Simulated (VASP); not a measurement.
Computed with PBEsol GGA, VASP's PBE PAW potentials (set 64) (plane waves; VASP).

Input for VASP

KPOINTS:
```
Automatic mesh
0
Gamma
6 6 6
0 0 0
```

**INCAR**
```
! general
SYSTEM  = MnZn3
PREC    = Accurate
ENCUT   = 300
LREAL   = .FALSE.
LASPH   = .TRUE.

! electronic loop
EDIFF   = 1E-6
NELM    = 100
ALGO    = Normal
LMAXMIX = 4

! smearing
ISMEAR  = -1
SIGMA   = 0.1

! functional
GGA     = PS

! spin
ISPIN   = 2

! ions
ISIF    = 2

! output
LWAVE   = .FALSE.
LCHARG  = .FALSE.
LORBIT  = 11
```

POSCAR:
```
MnZn3
1
    3.7262270000     0.0000000000     0.0000000000
    0.0000000000     3.7262270000     0.0000000000
    0.0000000000     0.0000000000     3.7262270000
Mn Zn
1 3
Direct
  0.0000000000   0.0000000000   0.0000000000
  0.0000000000   0.5000000000   0.5000000000
  0.5000000000   0.0000000000   0.5000000000
  0.5000000000   0.5000000000   0.0000000000
```

POTCAR, in this order: Mn_pv Zn (PBE.64 set). Program: vasp_std. The INCAR's line for the spin-polarised start is left out here.

Output of the run:

OSZICAR:
```
       N       E                     dE             d eps       ncg     rms          rms(c)
DAV:   1     0.262989301107E+03    0.26299E+03   -0.18243E+04  2920   0.168E+03
DAV:   2    -0.732968691696E+00   -0.26372E+03   -0.25467E+03  2515   0.366E+02
DAV:   3    -0.157464024194E+02   -0.15013E+02   -0.14876E+02  2739   0.103E+02
DAV:   4    -0.159036170034E+02   -0.15721E+00   -0.15717E+00  2599   0.111E+01
DAV:   5    -0.159054842227E+02   -0.18672E-02   -0.18672E-02  2753   0.965E-01    0.145E+01
DAV:   6    -0.164076915952E+02   -0.50221E+00   -0.13271E+01  2508   0.403E+01    0.156E+01
DAV:   7    -0.146802702505E+02    0.17274E+01   -0.63358E+00  2674   0.340E+01    0.683E+00
DAV:   8    -0.145541291327E+02    0.12614E+00   -0.75117E-01  2522   0.948E+00    0.209E+00
DAV:   9    -0.145397204750E+02    0.14409E-01   -0.55027E-02  2653   0.204E+00    0.975E-01
DAV:  10    -0.145456040413E+02   -0.58836E-02   -0.72089E-03  2599   0.836E-01    0.403E-01
DAV:  11    -0.145463666955E+02   -0.76265E-03   -0.70398E-04  2622   0.240E-01    0.245E-01
DAV:  12    -0.145464573584E+02   -0.90663E-04   -0.90628E-04  2609   0.214E-01    0.757E-02
DAV:  13    -0.145464893008E+02   -0.31942E-04   -0.12950E-04  2627   0.910E-02    0.330E-02
DAV:  14    -0.145464919024E+02   -0.26015E-05   -0.92383E-06  2386   0.282E-02    0.133E-02
DAV:  15    -0.145464918262E+02    0.76174E-07   -0.92693E-07  1662   0.826E-03
   1 F= -.14546492E+02 E0= -.14509532E+02  d E =-.739203E-01  mag=     2.3272
```

**OUTCAR**
```
------------------------ aborting loop because EDIFF is reached ----------------------------------------
  FORCE on cell =-STRESS in cart. coord.  units (eV):
  Direction    XX          YY          ZZ          XY          YZ          ZX
  --------------------------------------------------------------------------------------
  Total        0.1202052      0.1202052      0.1202052      0.0000000     -0.0000000     -0.0000000
  in kB        3.7224254      3.7224254      3.7224254      0.0000000     -0.0000000     -0.0000000
  external PRESSURE =       3.7224254 kB  Pullay stress =       0.0000000 kB
  volume of cell :       51.74
      direct lattice vectors                 reciprocal lattice vectors
     3.726227000  0.000000000  0.000000000     0.268367977  0.000000000  0.000000000
     0.000000000  3.726227000  0.000000000     0.000000000  0.268367977  0.000000000
     0.000000000  0.000000000  3.726227000     0.000000000  0.000000000  0.268367977
 POSITION                                       TOTAL-FORCE (eV/Angst)
 -----------------------------------------------------------------------------------
      0.00000      0.00000      0.00000         0.000000      0.000000      0.000000
      0.00000      1.86311      1.86311         0.000000      0.000000      0.000000
      1.86311      0.00000      1.86311         0.000000      0.000000      0.000000
      1.86311      1.86311      0.00000         0.000000      0.000000      0.000000
 -----------------------------------------------------------------------------------
    total drift:                                0.000000     -0.000000     -0.000000
  FREE ENERGIE OF THE ION-ELECTRON SYSTEM (eV)
  ---------------------------------------------------
  free  energy   TOTEN  =       -14.5464918262 eV

  energy  without entropy=      -14.4725715697  energy(sigma->0) =      -14.50953170

 total charge

# of ion       s       p       d       tot
------------------------------------------
    1        0.277   6.244   5.144  11.666
    2        0.622   0.581   9.719  10.922
    3        0.622   0.581   9.719  10.922
    4        0.622   0.581   9.719  10.922
--------------------------------------------------
tot          2.144   7.986  34.301  44.432

 magnetization (x)

# of ion       s       p       d       tot
------------------------------------------
    1        0.024   0.007   2.524   2.555
    2       -0.030  -0.041   0.004  -0.068
    3       -0.030  -0.041   0.004  -0.068
    4       -0.030  -0.041   0.004  -0.068
--------------------------------------------------
tot         -0.065  -0.117   2.534   2.352
```
(Selected blocks of OUTCAR.)

At this cut-off the stress carries a Pulay error, which pulls relaxed volumes low. The run has a spin-polarised start. Other spin orders were not tried in this run.

The structure comes from a computed database's MnZn3 entry (Pm-3m); how it stands against other phases isn't given here. The cell was not relaxed at this level.
